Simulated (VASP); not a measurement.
# SnBi3O3: single point with PBE

Crystal: SnBi3O3.

```
CELL_PARAMETERS angstrom
5.35033 0.00000 0.00000
0.00000 5.35033 0.00000
0.00000 0.00000 5.35033
ATOMIC_POSITIONS crystal
Sn 0.00000 0.00000 0.00000
Bi 0.00000 0.50000 0.00000
Bi 0.00000 0.00000 0.50000
Bi 0.50000 0.00000 0.00000
O 0.50000 0.50000 0.00000
O 0.00000 0.50000 0.50000
O 0.50000 0.00000 0.50000
```

The cell was built by a generator and needn't be a form met in nature.

The cell isn't the ideal one: species swapped into the Ca3PCl3 type (Pm-3m, No. 221).

```
Program             : VASP 6.6.1
Task                : single point
Functional          : PBE
Potentials or basis : VASP PAW PBE potentials, release 64 (Sn_d, Bi_d, O)
Cutoff              : 520 eV
k mesh              : 4 × 4 × 4
Occupations         : gaussian, width 0.1 eV
Spin                : no spin polarisation
```

```
Pressure               : 6.0 GPa
Band gap on the k mesh : none (metal or under the smearing width)
```

Levels at points of the mesh, in eV from the Fermi level:
```csv
k point,band 34,band 35,band 36,band 37,band 38,band 39,band 40,band 41,band 42,band 43
"(0.00, 0.00, 0.00)",-2.49,-2.49,-2.49,-1.14,-1.14,-1.14,3.64,3.64,3.64,3.80
"(0.50, 0.00, 0.00)",-2.00,-1.85,-1.40,-1.20,-1.20,0.02,1.25,2.90,2.90,3.41
"(0.50, 0.50, 0.00)",-1.64,-1.29,-1.21,-1.01,-0.26,-0.08,-0.08,1.13,2.71,2.71
"(0.50, 0.50, 0.50)",-1.28,-1.13,-1.13,-1.13,-0.89,-0.89,0.76,0.76,2.26,2.26
```

Run time: 110 s on 1 thread of Intel(R) Xeon(R) Platinum 8488C (Sapphire Rapids), on a shared host, peak memory 0.27 GiB.

Caveat: spin-orbit coupling is left out, which moves the levels of the heavy elements; an odd number of electrons without spin polarisation forces a metal; a magnetic or distorted state may lie lower.
